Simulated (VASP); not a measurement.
# MoSeS in VASP: single point with PBEsol+D3(BJ)

Aim: the single point of MoSeS with PBEsol+D3(BJ).

Program: VASP 6.6.1. These are calculated values, not measurements. Logs are shortened: lines on timing, memory, paths and dates and some standing lists are left out, and cuts for length are marked.

**1. The cell of the first run**

The cell holds a sheet with vacuum, 3 atoms: a = 3.176 Å, b = 3.176 Å, c = 30.200 Å, α = 90.00°, β = 90.00°, γ = 120.00°.

**2. Single point, PBEsol+D3(BJ)**

INCAR reads:

```
SYSTEM = MoSeS
ALGO = Normal ; DIPOL = 0.5 0.5 0.284
EDIFF = 1E-6 ; ENCUT = 400
GGA = PS ; GGA_COMPAT = .FALSE.
IDIPOL = 3 ; ISIF = 2
ISMEAR = 0 ; IVDW = 12
LASPH = .TRUE. ; LCHARG = .FALSE.
LDIPOL = .TRUE. ; LREAL = .FALSE.
LWAVE = .FALSE. ; NBANDS = 20
NELM = 120 ; NELMDL = -8
PREC = Accurate ; SIGMA = 0.03
```

KPOINTS reads:

```
k-points
0
G
  12 12 1
  0 0 0
```

POSCAR reads:

```
MoSeS
1.0
    3.1756121694      0.0000000000      0.0000000000
   -1.5878060847      2.7501608113      0.0000000000
    0.0000000000      0.0000000000     30.1999999990
S Mo Se
1 1 1
Direct
    0.6666666667      0.3333333333      0.2313793564
    0.3333333333      0.6666666667      0.2820871764
    0.6666666667      0.3333333333      0.3385202222
```

Potentials or basis: VASP PAW PBE potentials, release 64 (S, Mo_sv, Se).

Run with:

```bash
$ cat potpaw_PBE.64/S/POTCAR potpaw_PBE.64/Mo_sv/POTCAR potpaw_PBE.64/Se/POTCAR > POTCAR
$ mpirun -np 1 vasp_std > vasp.out
```

OUTCAR:

```text
SYSTEM = MoSeS
   EDIFF = 1E-6
   ENCUT = 400
   GGA = PS
   ISIF = 2
   ISMEAR = 0
   IVDW = 12
   LASPH = .TRUE.
   LREAL = .FALSE.
   NELM = 120
   NELMDL = -8
   PREC = Accurate
 IVDW          = 12

 ion  position               nearest neighbor table
   1  0.667  0.333  0.231-   2 2.39   2 2.39   2 2.39
   2  0.333  0.667  0.282-   1 2.39   1 2.39   1 2.39   3 2.50   3 2.50   3 2.50
   3  0.667  0.333  0.339-   2 2.50   2 2.50   2 2.50

  LATTYP: Found a hexagonal cell.
 ALAT       =     3.1756121694
 C/A-ratio  =     9.5099774116

  Lattice vectors:

 A1 = (   3.1756121694,   0.0000000000,   0.0000000000)
 A2 = (  -1.5878060847,   2.7501608113,   0.0000000000)
 A3 = (   0.0000000000,   0.0000000000,  30.1999999990)

Analysis of symmetry for initial positions (statically):
=====================================================================
 Subroutine PRICEL returns:
 Original cell was already a primitive cell.

 Routine SETGRP: Setting up the symmetry group for a
 hexagonal supercell.

 Subroutine GETGRP returns: Found  6 space group operations
 (whereof  6 operations were pure point group operations)
 out of a pool of 24 trial point group operations.

The static configuration has the point symmetry C_3v.

Analysis of symmetry for dynamics (positions and initial velocities):
=====================================================================
 Subroutine PRICEL returns:
 Original cell was already a primitive cell.

 Routine SETGRP: Setting up the symmetry group for a
 hexagonal supercell.

 Subroutine GETGRP returns: Found  6 space group operations
 (whereof  6 operations were pure point group operations)
 out of a pool of 24 trial point group operations.

The dynamic configuration has the point symmetry C_3v.

 Subroutine INISYM returns: Found  6 space group operations
 (whereof  6 operations are pure point group operations),
 and found     1 'primitive' translations

----------------------------------------------------------------------------------------

                                     Primitive cell

  volume of cell :     263.7500

  direct lattice vectors                    reciprocal lattice vectors
     3.175612169  0.000000000  0.000000000     0.314899914  0.181807550  0.000000000
    -1.587806085  2.750160811  0.000000000     0.000000000  0.363615101  0.000000000
     0.000000000  0.000000000 30.199999999     0.000000000  0.000000000  0.033112583

  length of vectors
     3.175612169  3.175612169 30.199999999     0.363615101  0.363615101  0.033112583

  position of ions in fractional coordinates (direct lattice)
     0.666666667  0.333333333  0.231379356
     0.333333333  0.666666667  0.282087176
     0.666666667  0.333333333  0.338520222

  ion indices of the primitive-cell ions
   primitive index   ion index
                 1           1
                 2           2
                 3           3

----------------------------------------------------------------------------------------

 KPOINTS: k-points

Automatic generation of k-mesh.
 Grid dimensions read from file:
 generate k-points for:   12   12    1

 Generating k-lattice:

  Cartesian coordinates                     Fractional coordinates (reciprocal lattice)
     0.026241660  0.015150629  0.000000000     0.083333333  0.000000000  0.000000000
     0.000000000  0.030301258  0.000000000     0.000000000  0.083333333  0.000000000
     0.000000000  0.000000000  0.033112583     0.000000000  0.000000000  1.000000000

  Length of vectors
     0.030301258  0.030301258  0.033112583

  Shift w.r.t. Gamma in fractional coordinates (k-lattice)
     0.000000000  0.000000000  0.000000000

 Subroutine IBZKPT returns following result:
 ===========================================

 Found     19 irreducible k-points:

 Following reciprocal coordinates:
            Coordinates               Weight
  0.000000  0.000000  0.000000      1.000000
  0.083333  0.000000  0.000000      6.000000
  0.166667  0.000000  0.000000      6.000000
  0.250000  0.000000  0.000000      6.000000
  0.333333  0.000000  0.000000      6.000000
  0.416667  0.000000  0.000000      6.000000
[... 11 lines left out ...]
  0.333333  0.250000  0.000000     12.000000
  0.333333  0.333333  0.000000      2.000000
   k-points           NKPTS =     19   k-points in BZ     NKDIM =     19   number of bands    NBANDS=     20
   number of dos      NEDOS =    301   number of ions     NIONS =      3
   total plane-waves  NPLWV = 115200
   dimension x,y,z NGX =    24 NGY =   24 NGZ =  200
   dimension x,y,z NGXF=    48 NGYF=   48 NGZF=  400
   ions per type =               1   1   1
   NGX,Y,Z   is equivalent  to a cutoff of  12.56, 12.56, 11.01 a.u.
   NGXF,Y,Z  is equivalent  to a cutoff of  25.13, 25.13, 22.02 a.u.
 SYSTEM =  MoSeS
   PREC   = accura    normal or accurate (medium, high low for compatibility)
   ISTART =      0    job   : 0-new  1-cont  2-samecut
   ICHARG =      2    charge: 1-file 2-atom 10-const
   ISPIN  =      1    spin polarized calculation?
   LNONCOLLINEAR =      F non collinear calculations
   LSORBIT =      F    spin-orbit coupling
   LASPH  =      T    aspherical Exc in radial PAW
   ENCUT  =  400.0 eV  29.40 Ry    5.42 a.u.   5.18  5.18 49.25*2*pi/ulx,y,z
   NELM   =    120;   NELMIN=  2; NELMDL= -8     # of ELM steps
   EDIFF  = 0.1E-05   stopping-criterion for ELM
   LREAL  =      F    real-space projection
   EDIFFG = 0.1E-04   stopping-criterion for IOM
   NSW    =      0    number of steps for IOM
   IBRION =     -1    ionic relax: 0-MD 1-quasi-New 2-CG
   NFREE  =      0    steps in history (QN), initial steepest desc. (CG)
   ISIF   =      2    stress and relaxation
   ISYM   =      2    0-nonsym 1-usesym 2-fastsym
   POTIM  = 0.5000    time-step for ionic-motion
   TEBEG  =    0.0;   TEEND  =   0.0 temperature during run
   PSTRESS=    0.0 pullay stress
   NELECT =      26.0000    total number of electrons
   NUPDOWN=      -1.0000    fix difference up-down
   EMIN   =  10.00;   EMAX   =-10.00  energy-range for DOS
   EFERMI =   0.00;   METHOD = LEGACY
   ISMEAR =     0;   SIGMA  =   0.03  broadening in eV -4-tet -1-fermi 0-gaus
   EFERMI_NEDOS =   21; number of points for ismear=-14 and -15
   IALGO  =     38    algorithm
   IMIX   =      4    mixing-type and parameters
     AMIX     =   0.40;   BMIX     =  1.00
     AMIX_MAG =   1.60;   BMIX_MAG =  1.00
  volume/ion in A,a.u.               =      87.92       593.29
  Fermi-wavevector in a.u.,A,eV,Ry     =   0.756255  1.429115  7.781473  0.571922
  Thomas-Fermi vector in A             =   1.854335
   LORBIT       =      0    0 simple, 1 ext, 2 COOP (PROOUT), +10 PAW based schemes
   GGA     = PS    functional components
   LHFCALC =     F    Hartree Fock is set to
   AEXX    =    0.0000 exact exchange contribution
   IVDW    =    12    specifies the selected vdW correction
   LEPSILON=     F    determine dielectric tensor
   LRPA    =     F    only Hartree local field effects (RPA)
 non-spin polarized calculation
 Gauss-broadening in eV      SIGMA  =   0.03
  energy-cutoff  :      400.00
  volume of cell :      263.75
 maximum number of plane-waves:      4823
 NGX is ok and might be reduce to    24
   NGX = 11   NGY = 11   NGZ = 99

 number of electron      26.0000000 magnetization

 dipolmoment           0.000000      0.000000     -0.034233 electrons x Angstroem

 Free energy of the ion-electron system (eV)
  ---------------------------------------------------
  ext. energy  EPLUGINS =         0.00000000
  ---------------------------------------------------
  free energy    TOTEN  =       -22.47256909 eV

  energy without entropy =      -22.47256909  energy(sigma->0) =      -22.47256909

 E-fermi :  -2.8793     XC(G=0):  -2.6623

 val. band max:       -3.0591102437   @ k =   0.3333   0.3333   0.0000
 cond. band min:      -1.3383371094   @ k =   0.1667   0.1667   0.0000
 fundamental gap:      1.7207731343
 Fermi energy:        -2.8792935879

 k-point     1 :       0.0000    0.0000    0.0000
  band No.  band energies     occupation
      1     -63.6951      2.00000
      2     -37.9341      2.00000
      3     -37.6583      2.00000
      4     -37.6583      2.00000
      5     -17.5273      2.00000
      6     -16.1492      2.00000
[... 12 lines left out ...]
     19       2.4258      0.00000
     20       2.5819      0.00000

 k-point     2 :       0.0833    0.0000    0.0000
  band No.  band energies     occupation
      1     -63.6924      2.00000
      2     -37.9287      2.00000
      3     -37.6849      2.00000
      4     -37.6643      2.00000
      5     -17.4192      2.00000
      6     -16.0950      2.00000
[... 12 lines left out ...]
     19       2.5753      0.00000
     20       2.7383      0.00000

 k-point     3 :       0.1667    0.0000    0.0000
  band No.  band energies     occupation
      1     -63.6852      2.00000
      2     -37.9138      2.00000
      3     -37.7571      2.00000
      4     -37.6807      2.00000
      5     -17.1095      2.00000
      6     -15.9406      2.00000
[... 12 lines left out ...]
     19       2.9916      0.00000
     20       3.1443      0.00000

 k-point     4 :       0.2500    0.0000    0.0000
  band No.  band energies     occupation
      1     -63.6754      2.00000
      2     -37.8936      2.00000
      3     -37.8547      2.00000
      4     -37.7032      2.00000
      5     -16.6439      2.00000
      6     -15.7119      2.00000
[... 314 lines left out ...]
 k-point    18 :       0.3333    0.2500    0.0000
  band No.  band energies     occupation
      1     -63.6519      2.00000
      2     -37.9788      2.00000
      3     -37.8601      2.00000
      4     -37.8454      2.00000
      5     -15.2659      2.00000
      6     -14.9998      2.00000
[... 12 lines left out ...]
     19       4.9329      0.00000
     20       6.0280      0.00000

 k-point    19 :       0.3333    0.3333    0.0000
  band No.  band energies     occupation
      1     -63.6506      2.00000
      2     -37.9495      2.00000
      3     -37.9053      2.00000
      4     -37.8427      2.00000
      5     -15.1806      2.00000
      6     -14.9414      2.00000
[... 12 lines left out ...]
     19       4.1197      0.00000
     20       6.4028      0.00000

------------------------ aborting loop because EDIFF is reached ----------------------------------------

 vacuum level on the upper side and lower side of the slab       (xc-potential included)        -0.356         0.339

 Edisp (eV)   -0.81089

 E8    (eV) :    -0.5432

  FORCE on cell =-STRESS in cart. coord.  units (eV):
  Direction    XX          YY          ZZ          XY          YZ          ZX
  --------------------------------------------------------------------------------------
  -------------------------------------------------------------------------------------
  Total      -0.04089    -0.04089    -0.02869    -0.00000    -0.00000     0.00000
  in kB      -0.24837    -0.24837    -0.17426    -0.00000    -0.00000     0.00000
  external pressure =       -0.22 kB  Pullay stress =        0.00 kB

 VOLUME and BASIS-vectors are now :
 -----------------------------------------------------------------------------
  energy-cutoff  :      400.00
  volume of cell :      263.75
      direct lattice vectors                 reciprocal lattice vectors
     3.175612169  0.000000000  0.000000000     0.314899914  0.181807550  0.000000000
    -1.587806085  2.750160811  0.000000000     0.000000000  0.363615101  0.000000000
     0.000000000  0.000000000 30.199999999     0.000000000  0.000000000  0.033112583

 POSITION                                       TOTAL-FORCE (eV/Angst)
 -----------------------------------------------------------------------------------
      1.58781      0.91672      6.98766         0.000000     -0.000000     -0.002677
     -0.00000      1.83344      8.51903        -0.000000     -0.000000     -0.046519
      1.58781      0.91672     10.22331         0.000000      0.000000      0.049195
 -----------------------------------------------------------------------------------
    total drift:                                0.000000     -0.000000      0.000275

  FREE ENERGIE OF THE ION-ELECTRON SYSTEM (eV)
  ---------------------------------------------------
  free  energy   TOTEN  =       -23.2834587212 eV

  energy  without entropy=      -23.2834587212  energy(sigma->0) =      -23.28345872

 vacuum level on the upper side and lower side of the slab         2.215         2.924
```

It took 1.7 min on 1 thread of Intel Xeon 8481C, shared host; peak memory 0.35 GiB.

What came out:

- Free energy: -23.2835 eV
- Largest force: 0.049 eV/Å
- Band gap on the k mesh: 1.72 eV (least direct gap 1.80 eV)
- Dispersion energy per atom: -0.270 eV

Forces on the atoms (eV/Å):
```
S    0.000  0.000 -0.003
Mo   0.000  0.000 -0.047
Se   0.000  0.000  0.049
```

Caveat: the PAW data sets were made with another functional, which shifts forces and pressure a little.
